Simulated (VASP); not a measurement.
Computed with LDA (Ceperley-Alder, Perdew-Zunger), VASP's LDA PAW potentials (set 64) (plane waves; VASP).

VASP input:

KPOINTS:
```
kpoints
0
Gamma
 11 11 11
0 0 0
```

INCAR:
```
# general
SYSTEM    =  MgO
PREC      =  Accurate
ENCUT     =  520   # plane-wave cut-off (eV)
LREAL     =  .FALSE.   # projection in real space or not
LASPH     =  .TRUE.

# electronic loop
EDIFF     =  1E-8
NELM      =  100   # most electronic steps
ALGO      =  Normal

# smearing
ISMEAR    =  0
SIGMA     =  0.01

# output
LWAVE     =  .FALSE.
LCHARG    =  .FALSE.

# other
LEPSILON  =  .TRUE.
```

POSCAR:
```
MgO
2.0727970
  0.0000000000   1.0000000952   1.0000000952
  1.0000000952   0.0000000000   1.0000000952
  1.0000000952   1.0000000952   0.0000000000
Mg O
1 1
Cart
  0.0000000000   0.0000000000   0.0000000000
  1.0000000952   1.0000000952   1.0000000952
```

POTCAR, in this order: Mg O (LDA.64 set). Program: vasp_std.

The resulting files:

OUTCAR:
```


 HEAD OF MICROSCOPIC STATIC DIELECTRIC TENSOR (INDEPENDENT PARTICLE, excluding Hartree and local field effects)
 ------------------------------------------------------
           3.207133     0.000000     0.000000
           0.000000     3.207133     0.000000
          -0.000000     0.000000     3.207133
 ------------------------------------------------------

 MACROSCOPIC STATIC DIELECTRIC TENSOR (including local field effects in DFT)
 ------------------------------------------------------
           3.092906    -0.000000    -0.000000
           0.000000     3.092906     0.000000
           0.000000     0.000000     3.092906
 ------------------------------------------------------

 PIEZOELECTRIC TENSOR (including local field effects)  for field in x, y, z        (e  Angst)
          XX          YY          ZZ          XY          YZ          ZX
  --------------------------------------------------------------------------------
  x     0.00000     0.00000     0.00000     0.00000     0.00000     0.00000
  y     0.00000     0.00000     0.00000     0.00000     0.00000     0.00000
  z     0.00000     0.00000     0.00000     0.00000     0.00000     0.00000

 PIEZOELECTRIC TENSOR (including local field effects)  for field in x, y, z        (C/m^2)
          XX          YY          ZZ          XY          YZ          ZX
  --------------------------------------------------------------------------------
  x     0.00000     0.00000     0.00000     0.00000     0.00000     0.00000
  y     0.00000     0.00000     0.00000     0.00000     0.00000     0.00000
  z     0.00000     0.00000     0.00000     0.00000     0.00000     0.00000

 BORN EFFECTIVE CHARGES (including local field effects) (in |e|, cummulative output)
 ---------------------------------------------------------------------------------
 ion    1
    1     1.94853    -0.00000     0.00000
    2    -0.00000     1.94853     0.00000
    3     0.00000     0.00000     1.94853
 ion    2
    1    -1.94853     0.00000    -0.00000
    2     0.00000    -1.94853    -0.00000
    3    -0.00000     0.00000    -1.94853
```
(Selected blocks of OUTCAR.)

**OUTCAR**
```
 val. band max:        3.2524631719   @ k =   0.0000   0.0000   0.0000

 cond. band min:       8.3884762927   @ k =   0.0000   0.0000   0.0000


 Fermi energy:         3.3490449147

 k-point     1 :       0.0000    0.0000    0.0000
  band No.  band energies     occupation
      1     -14.0075      2.00000
      2       3.2525      2.00000
      3       3.2525      2.00000
      4       3.2525      2.00000
      5       8.3885      0.00000
      6      19.0364      0.00000
      7      19.0364      0.00000
      8      19.0364      0.00000

 k-point     2 :       0.0909    0.0000    0.0000
  band No.  band energies     occupation
      1     -13.9080      2.00000
      2       2.6883      2.00000
      3       3.1900      2.00000
      4       3.1900      2.00000
      5       8.9112      0.00000
      6      17.9553      0.00000
      7      19.2520      0.00000
      8      19.2520      0.00000

 k-point     3 :       0.1818    0.0000    0.0000
  band No.  band energies     occupation
      1     -13.6303      2.00000
      2       1.4660      2.00000
      3       3.0272      2.00000
      4       3.0272      2.00000
      5       9.9644      0.00000
      6      16.5335      0.00000
      7      19.7425      0.00000
      8      19.7425      0.00000

 k-point     4 :       0.2727    0.0000    0.0000
  band No.  band energies     occupation
      1     -13.2341      2.00000
      2       0.1462      2.00000
      3       2.8238      2.00000
      4       2.8238      2.00000
      5      10.8533      0.00000
      6      15.8030      0.00000
      7      20.0296      0.00000
      8      20.0296      0.00000

 k-point     5 :       0.3636    0.0000    0.0000
  band No.  band energies     occupation
      1     -12.8288      2.00000
      2      -0.9500      2.00000
      3       2.6457      2.00000
      4       2.6457      2.00000
      5      11.2338      0.00000
      6      15.8486      0.00000
      7      19.9190      0.00000
...
```

The compound is MgO in the rock salt structure. It was relaxed first.
